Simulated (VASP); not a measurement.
Method: HSEsol screened hybrid, VASP's PBE PAW potentials (set 64) (plane waves; VASP).

The input files of a VASP run:

KPOINTS:
```
Automatic mesh
0
Gamma
6 6 6
0 0 0
```

### INCAR
```
AEXX=0.25
ALGO=Normal
EDIFF=1E-6
ENCUT=520
GGA=PS
HFSCREEN=0.2
ISIF=2
ISMEAR=0
ISYM=3
LASPH=T
LCHARG=F
LHFCALC=T
LMAXMIX=6
LREAL=F
LWAVE=F
NELM=60
PREC=Accurate
PRECFOCK=Fast
SIGMA=0.05
SYSTEM=EuS
```

**KPOINTS_OPT**
```
named points and PBE's band edges
8
Reciprocal
  0.000000   0.000000   0.000000 1 ! GAMMA
  0.500000   0.000000   0.500000 1 ! X
  0.500000   0.500000   0.500000 1 ! L
  0.500000   0.250000   0.750000 1 ! W
  0.375000   0.375000   0.750000 1 ! K
  0.625000   0.250000   0.625000 1 ! U
  0.035710   0.035710   0.035710 1 ! near an edge
  0.500000   0.017860   0.517860 1 ! near an edge
```

File POSCAR:
```
EuS
1
    0.0000000000     2.9380081755     2.9380081755
    2.9380081755     0.0000000000     2.9380081755
    2.9380081755     2.9380081755     0.0000000000
Eu S
1 1
Direct
  0.0000000000   0.0000000000   0.0000000000
  0.5000000000   0.5000000000   0.5000000000
```

POTCAR, in this order: Eu_2 S (PBE.64 set). Program: vasp_std. Read from the step before: WAVECAR.

The run wrote:

### OUTCAR
```
 ion  position               nearest neighbor table
   1  0.000  0.000  0.000-   2 2.94   2 2.94   2 2.94   2 2.94   2 2.94   2 2.94
   2  0.500  0.500  0.500-   1 2.94   1 2.94   1 2.94   1 2.94   1 2.94   1 2.94
  LATTYP: Found a face centered cubic cell.
 ALAT       =     5.8760163510
 Subroutine PRICEL returns:
 Original cell was already a primitive cell.
 Subroutine GETGRP returns: Found 48 space group operations
The static configuration has the point symmetry O_h .
The dynamic configuration has the point symmetry O_h .
 Subroutine INISYM returns: Found 48 space group operations
 Subroutine IBZKPT returns following result:
 Found     16 irreducible k-points:

 Following reciprocal coordinates:
            Coordinates               Weight
  0.000000  0.000000  0.000000      1.000000
  0.166667  0.000000  0.000000      8.000000
  0.333333  0.000000  0.000000      8.000000
  0.500000  0.000000  0.000000      4.000000
  0.166667  0.166667  0.000000      6.000000
  0.333333  0.166667  0.000000     24.000000
  0.500000  0.166667  0.000000     24.000000
 -0.333333  0.166667  0.000000     24.000000
 -0.166667  0.166667  0.000000     12.000000
  0.333333  0.333333  0.000000      6.000000
  0.500000  0.333333  0.000000     24.000000
 -0.333333  0.333333  0.000000     12.000000
  0.500000  0.500000  0.000000      3.000000
  0.500000  0.333333  0.166667     24.000000
 -0.333333  0.333333  0.166667     24.000000
 -0.333333  0.500000  0.166667     12.000000
 Subroutine IBZKPT_HF returns following result:
   k-points           NKPTS =     16   k-points in BZ     NKDIM =    216   number of bands    NBANDS=     11
   number of dos      NEDOS =    301   number of ions     NIONS =      2
   total plane-waves  NPLWV =  32768
   dimension x,y,z NGX =    32 NGY =   32 NGZ =   32
   dimension x,y,z NGXF=    64 NGYF=   64 NGZF=   64
   ions per type =               1   1
   PREC   = accura    normal or accurate (medium, high low for compatibility)
   ISTART =      1    job   : 0-new  1-cont  2-samecut
   ICHARG =      0    charge: 1-file 2-atom 10-const
   ISPIN  =      1    spin polarized calculation?
   LNONCOLLINEAR =      F non collinear calculations
   LSORBIT =      F    spin-orbit coupling
   INIWAV =      1    electr: 0-lowe 1-rand  2-diag
   ENCUT  =  520.0 eV  38.22 Ry    6.18 a.u.   7.73  7.73  7.73*2*pi/ulx,y,z
   NELM   =     60;   NELMIN=  2; NELMDL=  0     # of ELM steps
   EDIFF  = 0.1E-05   stopping-criterion for ELM
   LREAL  =      F    real-space projection
   NLSPLINE    = F    spline interpolate recip. space projectors
   LMAXMIX     =    6 max onsite mixed and CHGCAR
   VOSKOWN=      0    Vosko Wilk Nusair interpolation
   EDIFFG = 0.1E-04   stopping-criterion for IOM
   NSW    =      0    number of steps for IOM
   NBLOCK =      1;   KBLOCK =      1    inner block; outer block
   IBRION =     -1    ionic relax: 0-MD 1-quasi-New 2-CG
   NFREE  =      0    steps in history (QN), initial steepest desc. (CG)
   ISIF   =      2    stress and relaxation
   ISYM   =      3    0-nonsym 1-usesym 2-fastsym
   TEIN   =    0.0    initial temperature
   TEBEG  =    0.0;   TEEND  =   0.0 temperature during run
   SMASS  =  -3.00    Nose mass-parameter (am)
   PSTRESS=    0.0 pullay stress
   NELECT =      14.0000    total number of electrons
   EFERMI =   0.00;   METHOD = LEGACY
   ISMEAR =     0;   SIGMA  =   0.05  broadening in eV -4-tet -1-fermi 0-gaus
   IALGO  =     38    algorithm
   LDIAG  =      T    sub-space diagonalisation (order eigenvalues)
   IMIX   =      1    mixing-type and parameters
     AMIX     =   0.40;   BMIX     =  1.00
     AMIX_MAG =   1.60;   BMIX_MAG =  1.00
     AMIN     =   0.10
   GGA     = PS    functional components
   VOSKOWN =     0    Vosko Wilk Nusair interpolation
...
```

File OSZICAR:
```
       N       E                     dE             d eps       ncg     rms          rms(c)
DAV:   1    -0.126124086299E+02   -0.12612E+02   -0.19432E-01   503   0.379E+00    0.641E-01
DAV:   2    -0.126130642082E+02   -0.65558E-03   -0.34743E-03   536   0.546E-01    0.389E-01
DAV:   3    -0.126128882176E+02    0.17599E-03   -0.11375E-03   548   0.190E-01    0.161E-01
DAV:   4    -0.126129169149E+02   -0.28697E-04   -0.13697E-04   524   0.691E-02    0.789E-02
DAV:   5    -0.126129122937E+02    0.46212E-05   -0.62983E-06   562   0.304E-02    0.493E-02
DAV:   6    -0.126129104102E+02    0.18835E-05   -0.52934E-06   565   0.217E-02    0.331E-02
DAV:   7    -0.126129100080E+02    0.40219E-06   -0.88282E-07   257   0.112E-02
   1 F= -.12612910E+02 E0= -.12612910E+02  d E =-.130790E-14
       N       E                     dE             ncg
```

**OUTCAR**
```
------------------------ aborting loop because EDIFF is reached ----------------------------------------
  FORCE on cell =-STRESS in cart. coord.  units (eV):
  Direction    XX          YY          ZZ          XY          YZ          ZX
  --------------------------------------------------------------------------------------
  Total       -1.0541000     -1.0541000     -1.0541000     -0.0000000     -0.0000000     -0.0000000
  in kB      -33.2968681    -33.2968681    -33.2968681     -0.0000000     -0.0000000     -0.0000000
  external PRESSURE =     -33.2968681 kB  Pullay stress =       0.0000000 kB
  volume of cell :       50.72
      direct lattice vectors                 reciprocal lattice vectors
     0.000000000  2.938008175  2.938008175    -0.170183325  0.170183325  0.170183325
     2.938008175  0.000000000  2.938008175     0.170183325 -0.170183325  0.170183325
     2.938008175  2.938008175  0.000000000     0.170183325  0.170183325 -0.170183325
  FREE ENERGIE OF THE ION-ELECTRON SYSTEM (eV)
  ---------------------------------------------------
  free  energy   TOTEN  =       -12.6129100080 eV

  energy  without entropy=      -12.6129100080  energy(sigma->0) =      -12.61291001

  exchange ACFDT corr.  =         0.00000000  see jH, gK, PRB 81, 115126
```
(Selected blocks of OUTCAR.)

The 4f electrons are frozen in the core of the lanthanide potential, so 4f levels, which can set the real gap, and their magnetism are missing.

The compound is EuS in the rock salt structure. It was relaxed first.
